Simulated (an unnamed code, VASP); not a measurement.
# Bi in two plane-wave programs

Wanted: the spread between two codes on one cell, functional and k mesh. The cell is taken from a series of runs on this material, whose earlier steps may have relaxed, scaled, displaced or heated it; both programs get it as it stands.

Method: plane waves, with VASP 6.6.1 beside it; LDA, in the unnamed code.

### Step 1. The structure

The cell holds 2 atoms: 2 Bi. Cell: a = 4.206 Å, b = 4.206 Å, c = 27.260 Å, α = 90.0°, β = 90.0°, γ = 120.0°. Vacuum lies along c.

Structure file:

```cif
data_structure
_symmetry_space_group_name_H-M 'P 1'
_symmetry_Int_Tables_number 1
_cell_length_a 4.2064
_cell_length_b 4.2064
_cell_length_c 27.2600
_cell_angle_alpha 90.000
_cell_angle_beta 90.000
_cell_angle_gamma 120.000
_cell_volume 417.72
loop_
_atom_site_label
_atom_site_type_symbol
_atom_site_fract_x
_atom_site_fract_y
_atom_site_fract_z
_atom_site_occupancy
Bi1 Bi 0.33333 0.66667 0.39831 1
Bi2 Bi 0.66667 0.33333 0.33537 1
```

### Step 2. The unnamed code: zone-centre phonons, LDA

The unnamed code runs on its default PAW (the set named soft_2) files.

Second derivatives magnify differences that forces hide, and they need a tight electronic threshold.

Contents of input.yaml:

```yaml
crystal:
  lattice:
    - [4.206414279, 0.0, 0.0]
    - [-2.1032071395, 3.6428616244, 0.0]
    - [0.0, 0.0, 27.26]
  atoms:
    - { symbol: Bi, position: [0.3333333333, 0.6666666667, 0.3983056464] }
    - { symbol: Bi, position: [0.6666666667, 0.3333333333, 0.3353700689] }
  periodic: [true, true, false]
kpoints:
  mp_grid: { grid: [9, 9, 1] }
hamiltonian:
  xc: lda
scf:
  occupations: { method: fixed }
output:
  eigenvalues: true
phonons:
  method: dfpt
  qmesh: [3, 3, 1]
  temperatures: { t_max: 1000, t_step: 50 }
  qpath:
    path:
      - [0.0, 0.0, 0.0]
      - [0.5, 0.0, 0.0]
      - [0.33333333, 0.33333333, 0.0]
      - [0.0, 0.0, 0.0]
    npoints: 10
  isolated: true
  non_analytic_term:
    high_frequency_dielectric_tensor: [[5.2989, 0.0, 0.0], [0.0, 5.2989, 0.0], [0.0, 0.0, 1.1738]]
    born_effective_charges:
      - { species: Bi, tensor: [[0.0, 0.0, 0.0], [0.0, 0.0, 0.0], [0.0, 0.0, 0.0]] }
      - { species: Bi, tensor: [[0.0, 0.0, 0.0], [0.0, 0.0, 0.0], [0.0, 0.0, 0.0]] }
    source: "zone-centre run at this cell"
```

The run is started by

```sh
> dft run input.yaml --threads 8 --pin off --max-ram 14336MiB --backend cpu --events-out ev --progress --plain --runs-dir out
```

Numbers of over 12 decimals in the logs are rounded to 6 here.

The program printed:

```text
Warning: crystal.symmetry: narrowed to the stabiliser of the run's FFT grids — unitary ops 12 → 6. A phonons.method: dfpt run fills in the rows of the dynamical matrix that it does not solve by its symmetry operations, which is exact only for operations that map its FFT grids onto themselves: filled in by any other, the frequencies could depend on the order in which like atoms are typed, or, by more than the grids' own error, on where the crystal sits among the grids' points. Excluded: 6 operations. The run can therefore solve more perturbations, solve them on more k-points, or both, and cost more. [rest of the remark cut]
Engine: dft, aarch64-unknown-linux-gnu
Pseudopotentials: kind: paw
Pseudopotential: Bi, paw, valence charge 15, recommended cutoff 420 eV (normal), Bi.paw
Functional definition: SPW92
  exchange = slater_x
  correlation = pw_c
Crystal: 2 atoms, lattice volume = 417.715 Å³
Basis set: ecut = 420 eV, 8041 PW (Γ), exchange–correlation on 60×60×384 points (8 copies of the dense FFT grid, shifted against one another)
Bands: 19, of which v1, the nominal top of the filled ones, is band 15 counted from 1 (14 counted from 0)
Symmetry: 12 space group operations
k-points: 12 of 81 (irreducible under 6 space group operations, time reversal used)
Non-local potential: Bi, projectors of the file, l = 0: 2, l = 1: 2, l = 2: 2, l = 3: 2
PAW form: soft (Blöchl's): semilocal exchange-correlation on the pseudo side does not see the compensation charge
PAW frozen core: Bi, regenerated for the run's functional, and the local potential with it (the file was generated under x = pbe(κ = 0.804, μ = 0.219515), c = pbe(β = 0.066725))
PAW one-centre angular grid: Bi, 590 points (default); XC on 64 Gauss nodes
Initial density: superposition of atomic densities (neutral atoms: chi_scale 0, normalization atom), corrected by the library's trained network
Initial wavefunctions: pseudopotential atomic-orbital guess
Functional: x = slater, c = lda
SCF iter   1: F=—  HF=-24171.186808 eV  |F-HF|=—  |Δ(HF+E_count)|=         —  Δρ=1.28e-3  dr2=4.79e-3  ethr=1.77e-3  ⟨swp⟩=8.2  Hψ=1332  notcnv=0  defer=20
preconditioner: auto → Resta (q_TF=auto, 1.759 Å⁻¹)  ε∞=1.6  [insulator: Δε(μ)=0.589 eV  Ē_g=6.869 eV  n_scr=32 (ndim 8)  ℏωp=5.2 eV  f_vac=0.772  ε∞_Penn≈1.6  vacuum switching on, ρ_ref=3.4e-3 e/Å³]
SCF iter   2: F=—  HF=-24171.188448 eV  |F-HF|=—  |Δ(HF+E_count)|=   1.64e-3  Δρ=5.32e-4  dr2=8.32e-4  ethr=1.60e-5  ⟨swp⟩=5.1  Hψ=656  notcnv=0  defer=22
SCF iter   3: F=—  HF=-24171.190131 eV  |F-HF|=—  |Δ(HF+E_count)|=   1.68e-3  Δρ=1.01e-4  dr2=4.49e-5  ethr=2.77e-6  ⟨swp⟩=3.4  Hψ=344  notcnv=0  defer=22
SCF iter   4: F=—  HF=-24171.190204 eV  |F-HF|=—  |Δ(HF+E_count)|=   7.34e-5  Δρ=1.47e-5  dr2=1.17e-6  ethr=1.50e-7  ⟨swp⟩=3.2  Hψ=477  notcnv=0  defer=22
SCF iter   5: F=—  HF=-24171.190060 eV  |F-HF|=—  |Δ(HF+E_count)|=   1.44e-4  Δρ=3.64e-6  dr2=5.36e-8  ethr=3.91e-9  ⟨swp⟩=3.0  Hψ=479  notcnv=0  defer=21
SCF iter   6: F=—  HF=-24171.190060 eV  |F-HF|=—  |Δ(HF+E_count)|=   2.14e-7  Δρ=1.47e-6  dr2=1.56e-8  ethr=1.79e-10  ⟨swp⟩=3.4  Hψ=542  notcnv=0  defer=21
SCF iter   7: F=—  HF=-24171.190060 eV  |F-HF|=—  |Δ(HF+E_count)|=  7.06e-10  Δρ=2.15e-7  dr2=2.35e-10  ethr=5.21e-11  ⟨swp⟩=2.3  Hψ=422  notcnv=0  defer=21
SCF iter   8: F=-24171.190060 eV  HF=-24171.190060 eV  |F-HF|=6.91e-11  |Δ(HF+E_count)|=  9.82e-10  Δρ=3.69e-8  dr2=6.69e-12  ethr=1.00e-12  ⟨swp⟩=23.4  Hψ=2728  notcnv=0
SCF 1 converged in 8 iterations: F = -24171.190060 eV  dr2 = 6.69e-12
  greatest PAW one-centre occupation: 0.988 electrons in one spin orbital (limit 2), on the Bi atom at site 1 (counted from 0), in its partial waves of l = 2
NSCF: frozen V_eff on 12 k-points
NSCF: frozen V_eff on 25 k-points
DFPT response loops at q = (0, 0, 0) (fractional): preconditioner auto → none (the input reference at scf.mixing.eps_inf says where Resta's filter doesn't serve); β = 0.50; Broyden in place of MSR1
NSCF: frozen V_eff on 90 k-points
DFPT response loops at q = (0, 0.333333, 0) (fractional): mixed as the last ones told, above
NSCF: frozen V_eff on 90 k-points
DFPT response loops at q = (0.333333, 0.333333, 0) (fractional): mixed as the last ones told, above
SCF converged after 8 iterations
Free energy (F): -24171.190060 eV
Harris-Foulkes:  -24171.190060 eV  (|F-HF|=6.91e-11)
Internal energy: -24171.190060 eV  (E = F + TS)
E sigma→0 (E₀):  -24171.190060 eV
Fermi energy:    -4.277971 eV
--- Per-component energies (eV) ---
  E_band       = -632.192841
  E_kinetic    = 607.614945
  E_local      = -33248.768814  (includes V_loc(G=0)·N_el)
  E_nonlocal   = 1126.074405
  E_hartree    = 15874.705607
  E_xc         = -300.119693
  E_vxc        = -288.217677  (∫ρ·V_xc dr)
  E_paw        = -20705.979186  (= ΣΔE_a)
  E_vpaw       = -578.305901  (= ΣTr[D̂ρ^β])
  E_aug_tail   = -0.001049  (compensation charges beyond the density's cutoff)
  E_ewald      = 12475.293495
  E_core_change = -0.009770  (= ΣΔE_core)
  E_smearing   = -0.000000  (= −TS)
  E_closure    = -0.000000  (closes the sum)
  Σ components = -24171.190060   (vs F -24171.190060, Δ=0.00e0)
--- Band table (eV; the first three rows and the last of 12) ---
  k-point 0: bands = [... 11 lower, -12.9192, -5.3668, -4.2780, -4.2780, -3.7078, -1.6517, -1.6517, -0.4379]
  k-point 1: bands = [... 11 lower, -12.9499, -5.5368, -5.3135, -4.5666, -2.8589, -2.0179, -1.4191, -0.2637]
  k-point 2: bands = [... 11 lower, -13.0983, -6.7867, -5.2983, -5.1158, -3.4040, -1.4854, -1.1033, 0.0321]
  k-point 11: bands = [... 11 lower, -14.7390, -7.8688, -6.5381, -6.5381, -3.1888, -1.2765, -1.2765, 1.7259]
--- Phonons (Γ-DFPT): 4 representative perturbations + reference (Σ response iterations 16) ---
  ASR residual: 7.345e-4 → 0.000e0 eV/Å²; symmetrization residual: 4.495e-5 eV/Å²
  The last average, over the group as it would stand without the narrowing to the FFT grids, took up to 1.776e-15 eV/Å² of the zone centre's force constants
  ASR residual per site (eV/Å²): 7.34e-4 7.34e-4
  Γ frequencies (cm⁻¹): 0.00 0.00 0.00 118.92 118.92 147.72
  non-analytic LO–TO correction: not included (the crystal's symmetry clears its Born effective charges)
--- Phonons (arbitrary-q DFPT): 3 irreducible q on the 3×3×1 mesh ---
  q = [0.0000, 0.0000, 0.0000] (star 1, of the zone-centre solve; hermiticity 1.07e-5, symmetrization 2.30e-12, taken by the last average 3.18e-16): -0.00 0.00 0.00 118.92 118.92 147.72
  q = [0.0000, 0.3333, 0.0000] (star 6, 6 solved perturbations on 45 of 81 k-point pairs; hermiticity 4.92e-5, symmetrization 4.12e-9, taken by the last average 1.52e-5): 12.90 20.47 39.28 114.95 118.29 134.63
  q = [0.3333, 0.3333, 0.0000] (star 2, 4 solved perturbations in 128 linear systems a pass and spin channel, the states on 45 of 81 k-point pairs; hermiticity 1.34e-5, symmetrization 7.68e-7, taken by the last average 1.09e-6): 24.63 24.63 42.20 112.26 122.97 122.97
  sum rule: each row above includes the acoustic sum rule's correction from the zone centre's row sums; it moved no ω² by more than (0.98 cm⁻¹)²
  mesh force constants: q→R imaginary residual 0.00e0; ASR residual 7.345e-4 → 0.000e0 eV/Å²; symmetrization residual 5.329e-15 eV/Å²
  interpolated dispersion: 31 rows × 6 modes
  density of states and harmonic sums: on the 18×18×1 q-mesh, interpolated from the force constants of a 3×3×1 supercell (no non-analytic term)
  largest difference from the sums on the solved wave vectors: F 1.25e-1 eV, S 1.53e-4 and C_V 2.79e-5 eV/K
  zero-point energy: 0.027277 eV/cell   skipped modes (ω ≤ 0): 3   left out of the sums: 1.54e-3 of the cell's modes: C_V's classical limit lies that fraction below 3 k_B per atom; for a crystal, a wire or a layer, F and S can be off by more, and a phonons.interpolated_qmesh denser along its periods is the remedy for the sampling
```

Wall time 53 s (8 threads of Arm Neoverse V2, shared host); peak memory 1.6 GiB.

Reading the cycles: dr2 is the Hartree energy of the density residual (eV), the measure of convergence; HF is the Harris–Foulkes estimate of the energy, which meets the free energy F at convergence.

(Part 1 of 2 ends here.)

[Lines on the potential files, build, host, timing and source positions are cut from VASP's logs without a mark.]

[Logs are printed without paths, hosts, clocks, repeated set-up lines and the standing remarks that a program may print on its own settings, such as how far it seeks lower states.]

[Hosts, paths, dates, database ids (printed as entryN), source tags and the programs' standing remarks are cut or masked in the printed files.]

[VASP runs that did not converge can be left out without a line of their own.]
